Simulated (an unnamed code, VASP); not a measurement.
# BAs: VASP beside the unnamed code, part 3 of 3

Aim: how closely do two programs agree when they are given the same cell, functional and k mesh? The cell is taken from a series of runs on this material, whose earlier steps may have relaxed, scaled, displaced or heated it; both programs get it as it stands.

VASP 6.6.1 and the unnamed code.

So far: The starting structure; the unnamed code: zone-centre phonons, PBE, pair 1; VASP: zone-centre phonons, PBE, pair 1; Side by side.

## Step 5: unnamed code: zone-centre phonons, PBE, pair 2

Level of this step: the unnamed code beside VASP: Kohn-Sham DFT, plane waves, PBE (unnamed code).

Second derivatives magnify differences that forces hide, and they need a tight electronic threshold.

The cell is taken from a series of runs on this material, whose earlier steps may have relaxed, scaled, displaced or heated it; both programs get it as it stands.

Contents of input.yaml:

```yaml
crystal:
  lattice:
    - [3.418313004, 0.0, 0.0]
    - [-1.709156502, 2.9603458995, 0.0]
    - [0.0, 0.0, 23.8]
  atoms:
    - { symbol: B, position: [0.3333333333, 0.6666666667, 0.4201680672] }
    - { symbol: As, position: [0.6666666667, 0.3333333333, 0.4201680672] }
  periodic: [true, true, false]
kpoints:
  mp_grid: { grid: [9, 9, 1] }
hamiltonian:
  xc: pbe
  pseudopotentials: { kind: paw, paw: { folder: soft_1 } }
scf:
  occupations: { method: fixed }
output:
  eigenvalues: true
phonons:
  method: dfpt
```

The run is started by

```console
$ dft run input.yaml --threads 4 --pin off --max-ram 16384MiB --backend cpu --events-out ev --progress --plain --runs-dir out
```

Numbers of over 12 decimals in the logs are rounded to 6 here.

What it wrote:

```text
[...]
Crystal: 2 atoms, lattice volume = 240.841 Å³
Basis set: ecut = 420 eV, 4687 PW (Γ), exchange–correlation on 48×48×320 points (8 copies of the dense FFT grid, shifted against one another)
Bands: 13, of which v1, the nominal top of the filled ones, is band 9 counted from 1 (8 counted from 0)
Symmetry: 12 space group operations
[...]
k-point 24: bands = [... 5 lower, -16.8050, -11.7100, -9.5726, -6.6225, -2.2817, 0.1611, 1.1649, 1.7584]
  ° read free of the cell's end (the report's vacuum.weakly_bound_levels)
[...]
ASR residual: 1.192e-4 → 0.000e0 eV/Å²; symmetrization residual: 1.252e-6 eV/Å²
[...]
ASR residual per site (eV/Å²): 1.19e-4 1.19e-4
  Γ frequencies (cm⁻¹): 0.00 0.00 0.00 191.73 774.73 774.73
[...]
[key lines of the parts left out:]
SCF converged after 10 iterations
Free energy (F): -5011.338696 eV
Fermi energy:    -4.953198 eV
```

It took 8.7 s on 4 threads of Arm Neoverse V2, shared host; peak memory 0.71 GiB.

## Step 6: VASP: zone-centre phonons, PBE, pair 2

The same cell, functional and mesh now go to VASP, with its own data sets.

Contents of INCAR:

```
SYSTEM = BAs
PREC = Accurate
ENCUT = 500
EDIFF = 1E-08
NELM = 120
ISMEAR = 0
SIGMA = 0.01
LREAL = .FALSE.
ALGO = Normal
GGA = PE
NBANDS = 10
LORBIT = 11
LWAVE = .FALSE.
LCHARG = .FALSE.
ISIF = 2
IBRION = 8
LASPH = .TRUE.
GGA_COMPAT = .FALSE.
EFERMI = MIDGAP
NELMDL = -8
KPAR = 2
```

Contents of POSCAR:

```
BAs
1.0
    3.4183130040      0.0000000000      0.0000000000
   -1.7091565020      2.9603458995      0.0000000000
    0.0000000000      0.0000000000     23.8000000000
B As
1 1
Direct
    0.3333333333      0.6666666667      0.4201680672
    0.6666666666      0.3333333334      0.4201680672
```

Contents of KPOINTS:

```
Automatic mesh
0
Gamma
9 9 1
0 0 0
```

The projector-augmented-wave data sets are B and As (PBE family, release 64).

The run is started by

```console
$ mpirun -np 2 vasp_std
```

What it wrote:

```text
[... set-up lines as in an earlier step ...]
 entering main loop
       N       E                     dE             d eps       ncg     rms          rms(c)
DAV:   1     0.492265817517E+02    0.49227E+02   -0.22960E+03   240   0.490E+02
DAV:   2    -0.646688558743E+01   -0.55693E+02   -0.47413E+02   352   0.859E+01
DAV:   3    -0.111730333014E+02   -0.47061E+01   -0.47015E+01   310   0.371E+01
DAV:   4    -0.112426998492E+02   -0.69667E-01   -0.69615E-01   396   0.516E+00
[...]
DAV:  24    -0.106359249918E+02   -0.15730E-06   -0.14719E-09   284   0.140E-04    0.378E-05
DAV:  25    -0.106359250281E+02   -0.36331E-07   -0.12393E-10   316   0.481E-05    0.278E-05
DAV:  26    -0.106359250301E+02   -0.20135E-08    0.59948E-11   272   0.209E-05
   1 F= -.10635925E+02 E0= -.10635925E+02  d E =0.000000E+00
 Linear response reoptimize wavefunctions to high precision
DAV:   1    -0.106359250290E+02    0.11398E-08    0.96128E-11   284   0.886E-06
DAV:   2    -0.106359250288E+02    0.11721E-09    0.93999E-11   348   0.127E-06
[...]
RMM:  10    -0.397229763865E-01   -0.71043E-07   -0.46371E-09  1638   0.188E-05    0.244E-06
RMM:  11    -0.397229886901E-01   -0.12304E-07    0.50337E-09  1703   0.521E-06    0.543E-07
RMM:  12    -0.397229927018E-01   -0.40118E-08    0.20526E-09  1513   0.226E-06    0.195E-07
 first order change of Fermi-energy  -0.97444E-04
 force on displaced ion       2 direction 1 : -21.258   0.027   0.000
 Linear response progress:
  Degree of freedom:   4/  4
       N       E                     dE             d eps       ncg     rms          rms(c)
RMM:   1    -0.709131998164E-01   -0.70913E-01    0.65285E-02   448   0.112E+00
RMM:   2    -0.715312460518E-01   -0.61805E-03   -0.10427E-03   412   0.182E-01    0.443E-02
RMM:   3    -0.716305536133E-01   -0.99308E-04   -0.75949E-05   442   0.422E-02    0.276E-02
RMM:   4    -0.717238065137E-01   -0.93253E-04   -0.17692E-05   456   0.242E-02    0.394E-03
[...]
RMM:  14    -0.717258764204E-01   -0.46195E-07   -0.11769E-10   506   0.153E-05    0.245E-06
RMM:  15    -0.717258555697E-01    0.20851E-07   -0.23941E-10   491   0.236E-05    0.144E-06
RMM:  16    -0.717258623465E-01   -0.67768E-08   -0.30464E-10   473   0.444E-06    0.633E-07
 first order change of Fermi-energy   0.75251E-04
 force on displaced ion       2 direction 3 :  -0.000   0.000  -1.222
 Linear response finished
```

Parts of OUTCAR (step 6):

```text
  Total       -0.7861787     -0.7861787     -0.0048233      0.0000000      0.0000000      0.0000000
  in kB       -5.2299873     -5.2299873     -0.0320865      0.0000000      0.0000000      0.0000000
  external PRESSURE =      -3.4973537 kB  Pullay stress =       0.0000000 kB

 POSITION                                       TOTAL-FORCE (eV/Angst)
 -----------------------------------------------------------------------------------
     -0.00000      1.97356     10.00000        -0.000000     -0.000000      0.000000
      1.70916      0.98678     10.00000         0.000000      0.000000     -0.000000
 -----------------------------------------------------------------------------------
    total drift:                               -0.000000      0.000000     -0.000003

[... 2 further parts left out ...]
```

## Step 7: Side by side

What differs besides the data sets and the points named for the pairs above, as far as they apply: the data sets hold 18 valence electrons in the unnamed code (on its PAW soft_1 files) and 8 in VASP. Total energies have different zeros and are not compared.

Both answers:

```tsv
quantity	unnamed code	VASP	difference
optical mode 1 (cm⁻¹)	191.7	187.4	+2.29 %
optical mode 2 to 3 (cm⁻¹)	774.7	782.4	-0.98 %
```

Modes are paired by rising frequency, not by their patterns, so a pair may set unlike modes beside each other; they are those without the splitting of longitudinal modes. Where the cell holds vacuum, a pressure given here is an average over it and none of the material.

## Step 8: Summary of results

| Item | Value |
| --- | --- |
| r.m.s. difference of the optical zone-centre modes, each program's sorted by frequency (zone-centre phonons, PBE, pair 1) | 6.9 cm⁻¹ |
| difference in optical mode 1 (zone-centre phonons, PBE, pair 1) | +2.6 % |
| r.m.s. difference of the optical zone-centre modes, each program's sorted by frequency (zone-centre phonons, PBE, pair 2) | 6.7 cm⁻¹ |
| difference in optical mode 1 (zone-centre phonons, PBE, pair 2) | +2.3 % |

**Reading.** The r.m.s. difference of the optical zone-centre modes, each program's sorted by frequency is 6.9 cm⁻¹ (zone-centre phonons, PBE, pair 1). The data sets hold unlike numbers of valence electrons (18 in the unnamed code and 8 in VASP), so part of the differences may come from the potentials. Among the rows given in per cent, the largest difference of the zone-centre phonons, PBE, pair 1 pair is in optical mode 1, +2.6 %. Among the rows given in per cent, the largest difference of the zone-centre phonons, PBE, pair 2 pair is in optical mode 1, +2.3 %. How closely two codes agree says nothing of how well the functional describes the real material.

[Lines on the potential files, build, host, timing and source positions are cut from VASP's logs without a mark.]

[Logs are printed without paths, hosts, clocks, repeated set-up lines and the standing remarks that a program may print on its own settings, such as how far it seeks lower states.]

[Hosts, paths, dates, database ids (printed as entryN), source tags and the programs' standing remarks are cut or masked in the printed files.]

[VASP runs that did not converge can be left out without a line of their own.]
